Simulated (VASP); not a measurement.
# GdTeCl in VASP: single point with PBE+D3(BJ)+U

Aim: the single point of GdTeCl with PBE+D3(BJ)+U.

Program: VASP 6.6.1. These are calculated values, not measurements. Logs are shortened: lines on timing, memory, paths and dates and some standing lists are left out, and cuts for length are marked.

### 1 The slab as given

The cell holds a slab with vacuum, 3 atoms: a = 4.278 Å, b = 4.278 Å, c = 32.000 Å, α = 90.00°, β = 90.00°, γ = 120.00°.

The cell was built by a generator and needn't be a form met in nature.

### 2 Single point, PBE+D3(BJ)+U, collinear spin, typed start

INCAR reads:

```
SYSTEM = GdTeCl
PREC = Accurate
ENCUT = 520
EDIFF = 1E-6
ISMEAR = 0
SIGMA = 0.1
LREAL = .False.
LASPH = .True.
NELM = 150
ALGO = Normal
ISIF = 2
LWAVE = .False.
LCHARG = .False.
ISPIN = 2
MAGMOM = 7.74 0 0
LORBIT = 11
LMAXMIX = 6
LDAU = .True.
LDAUTYPE = 2
LDAUL = 3 -1 -1
LDAUU = 6 0 0
LDAUJ = 0 0 0
LDAUPRINT = 1
LDIPOL = .True.
IDIPOL = 3
DIPOL = 0.5 0.5 0.500
GGA = PE
IVDW = 12
NBANDS = 26
```

KPOINTS reads:

```
regular mesh
0
Gamma
  6 6 1
  0 0 0
```

POSCAR reads:

```
GdTeCl
1.0
    4.2782771200      0.0000000000      0.0000000000
   -2.1391385600      3.7050966703      0.0000000000
    0.0000000000      0.0000000000     32.0000000000
Gd Te Cl
1 1 1
Direct
    0.0000000000      0.0000000000      0.5000000000
    0.3333333333      0.6666666667      0.5544369073
    0.6666666667      0.3333333333      0.4455630927
```

Potentials or basis: VASP PAW PBE potentials, release 64 (Gd, Te, Cl).

Run with:

```sh
> cat potpaw_PBE.64/Gd/POTCAR potpaw_PBE.64/Te/POTCAR potpaw_PBE.64/Cl/POTCAR > POTCAR
> mpirun -np 1 vasp_std > vasp.out
```

OUTCAR:

```text
SYSTEM = GdTeCl
   PREC = Accurate
   ENCUT = 520
   EDIFF = 1E-6
   ISMEAR = 0
   LREAL = .False.
   LASPH = .True.
   NELM = 150
   ISIF = 2
   ISPIN = 2
   LORBIT = 11
   GGA = PE
   IVDW = 12
 IVDW          = 12

 ion  position               nearest neighbor table
   1  0.000  0.000  0.500-   2 3.02   3 3.02   2 3.02   3 3.02   3 3.02   2 3.02
   2  0.333  0.667  0.554-   1 3.02   1 3.02   1 3.02
   3  0.667  0.333  0.446-   1 3.02   1 3.02   1 3.02

  LATTYP: Found a hexagonal cell.
 ALAT       =     4.2782771200
 C/A-ratio  =     7.4796463863

  Lattice vectors:

 A1 = (   4.2782771200,   0.0000000000,   0.0000000000)
 A2 = (  -2.1391385600,   3.7050966703,   0.0000000000)
 A3 = (   0.0000000000,   0.0000000000,  32.0000000000)

Analysis of symmetry for initial positions (statically):
=====================================================================
 Subroutine PRICEL returns:
 Original cell was already a primitive cell.

 Routine SETGRP: Setting up the symmetry group for a
 hexagonal supercell.

 Subroutine GETGRP returns: Found  6 space group operations
 (whereof  6 operations were pure point group operations)
 out of a pool of 24 trial point group operations.

The static configuration has the point symmetry C_3v.

Analysis of symmetry for dynamics (positions and initial velocities):
=====================================================================
 Subroutine PRICEL returns:
 Original cell was already a primitive cell.

 Routine SETGRP: Setting up the symmetry group for a
 hexagonal supercell.

 Subroutine GETGRP returns: Found  6 space group operations
 (whereof  6 operations were pure point group operations)
 out of a pool of 24 trial point group operations.

The dynamic configuration has the point symmetry C_3v.

Analysis of structural, dynamic, and magnetic symmetry:
=====================================================================
 Subroutine PRICEL returns:
 Original cell was already a primitive cell.

 Routine SETGRP: Setting up the symmetry group for a
 hexagonal supercell.

 Subroutine GETGRP returns: Found  6 space group operations
[... 170 lines left out ...]
  o =  0.9920  v = -0.0000  0.9294 -0.0000 -0.0000 -0.3690  0.0000  0.0000  0.0000  0.0000  0.0000  0.0000  0.0000  0.0000  0.0000      0.0000  0.0000  0.0000  0.0000  0.0000  0.0000  0.0000  0.0000  0.0000  0.0000  0.0000  0.0000  0.0000  0.0000
  o =  0.9923  v = -0.7529 -0.0000 -0.0000 -0.6581  0.0000  0.0000 -0.0000  0.0000  0.0000  0.0000  0.0000  0.0000  0.0000  0.0000      0.0000  0.0000  0.0000  0.0000  0.0000  0.0000  0.0000  0.0000  0.0000  0.0000  0.0000  0.0000  0.0000  0.0000

 number of electron      30.9999998 magnetization       7.0000132

 dipolmoment           0.000000      0.000000      0.038385 electrons x Angstroem

 Free energy of the ion-electron system (eV)
  ---------------------------------------------------
  ext. energy  EPLUGINS =         0.00000000
  ---------------------------------------------------
  free energy    TOTEN  =       -21.33699083 eV

  energy without entropy =      -21.33699083  energy(sigma->0) =      -21.33699083

 E-fermi :  -3.7592     XC(G=0):  -2.0310

 val. band max:       -4.2275008818   @ k =   0.0000   0.0000   0.0000
 cond. band min:      -2.5679377643   @ k =   0.5000   0.0000   0.0000
 fundamental gap:      1.6595631176
 Fermi energy:        -3.7592223721

 spin component 1

 k-point     1 :       0.0000    0.0000    0.0000
  band No.  band energies     occupation
      1     -49.5294      1.00000
      2     -26.8636      1.00000
      3     -26.7559      1.00000
      4     -26.7559      1.00000
      5     -19.2026      1.00000
      6     -13.8022      1.00000
[... 192 lines left out ...]
     25       1.7152      0.00000
     26       2.6845      0.00000
 Fermi energy:        -3.7592223721

 spin component 2

 k-point     1 :       0.0000    0.0000    0.0000
  band No.  band energies     occupation
      1     -46.3642      1.00000
      2     -24.6652      1.00000
      3     -24.5135      1.00000
      4     -24.5135      1.00000
      5     -19.1954      1.00000
      6     -13.7819      1.00000
[... 192 lines left out ...]
     25       2.1303      0.00000
     26       3.0322      0.00000

------------------------ aborting loop because EDIFF is reached ----------------------------------------

 vacuum level on the upper side and lower side of the slab       (xc-potential included)         0.092        -0.339

 Edisp (eV)   -0.64494

 E8    (eV) :    -0.3161

  FORCE on cell =-STRESS in cart. coord.  units (eV):
  Direction    XX          YY          ZZ          XY          YZ          ZX
  --------------------------------------------------------------------------------------
  -------------------------------------------------------------------------------------
  Total      -1.46157    -1.46157    -1.98513    -0.00000     0.00000     0.00000
  in kB      -4.61648    -4.61648    -6.27020    -0.00000     0.00000     0.00000
  external pressure =       -5.17 kB  Pullay stress =        0.00 kB

 VOLUME and BASIS-vectors are now :
 -----------------------------------------------------------------------------
  energy-cutoff  :      520.00
  volume of cell :      507.25
      direct lattice vectors                 reciprocal lattice vectors
     4.278277120  0.000000000  0.000000000     0.233738950  0.134949245  0.000000000
    -2.139138560  3.705096670  0.000000000     0.000000000  0.269898491  0.000000000
     0.000000000  0.000000000 32.000000000     0.000000000  0.000000000  0.031250000

 POSITION                                       TOTAL-FORCE (eV/Angst)
 -----------------------------------------------------------------------------------
      0.00000      0.00000     16.00000         0.000000      0.000000     -0.422334
     -0.00000      2.47006     17.74198        -0.000000      0.000000     -0.349048
      2.13914      1.23503     14.25802        -0.000000     -0.000000      0.771381
 -----------------------------------------------------------------------------------
    total drift:                               -0.000000     -0.000000     -0.002087

  FREE ENERGIE OF THE ION-ELECTRON SYSTEM (eV)
  ---------------------------------------------------
  free  energy   TOTEN  =       -21.9819280961 eV

  energy  without entropy=      -21.9819280961  energy(sigma->0) =      -21.98192810

 vacuum level on the upper side and lower side of the slab         1.753         1.312

 total charge

# of ion       s       p       d       f       tot
--------------------------------------------------
    1        2.032   5.616   0.467   6.963  15.078
    2        1.365   2.083   0.016   0.000   3.463
    3        1.596   3.516   0.000   0.000   5.112
--------------------------------------------------
tot          4.993  11.214   0.483   6.963  23.653

 magnetization (x)

# of ion       s       p       d       f       tot
--------------------------------------------------
    1       -0.004  -0.089   0.065   6.908   6.880
    2       -0.003  -0.060   0.001   0.000  -0.062
    3       -0.000  -0.017   0.000   0.000  -0.017
--------------------------------------------------
tot         -0.007  -0.166   0.066   6.908   6.801
```

stdout:

```text
POSCAR found type information on POSCAR GdTeCl
 POSCAR found :  3 types and       3 ions
 scaLAPACK will be used
 LDA part: xc-table for (Slater+PW92), standard interpolation
 POSCAR, INCAR and KPOINTS ok, starting setup
 FFT: planning ... GRIDC
 FFT: planning ... GRID_SOFT
 FFT: planning ... GRID
 WAVECAR not read
 entering main loop
```

Wall time 5.7 min (1 thread of AMD EPYC 9R45 (Zen 5), shared host); peak memory 0.83 GiB.

What came out:

| Quantity | Value |
| --- | --- |
| Free energy | -21.9819 eV |
| Largest force | 0.771 eV/Å |
| Band gap on the k mesh | 1.66 eV, indirect (least direct gap 2.00 eV) |
| Net moment | 7.00 μB per cell |
| Site moments | Gd +6.88; Te -0.06; Cl -0.02 μB |
| Valence electrons inside the program's atomic spheres | Gd 15.08; Te 3.46; Cl 5.11 |
| Dispersion energy per atom | -0.215 eV |

Forces on the atoms (eV/Å):
```
Gd   0.000  0.000 -0.422
Te   0.000  0.000 -0.349
Cl   0.000  0.000  0.771
```

Eigenvalues of the final occupation matrices:
```
    site  spin  trace                         eigenvalues
site 1 f     1   6.94  0.99 0.99 0.99 0.99 0.99 0.99 0.99
site 1 f     2   0.03  0.00 0.00 0.00 0.00 0.01 0.01 0.01
```

Caveat: spin-orbit coupling is left out, which moves the levels of the heavy elements. The state reached can hang on the start; a lower one may exist.
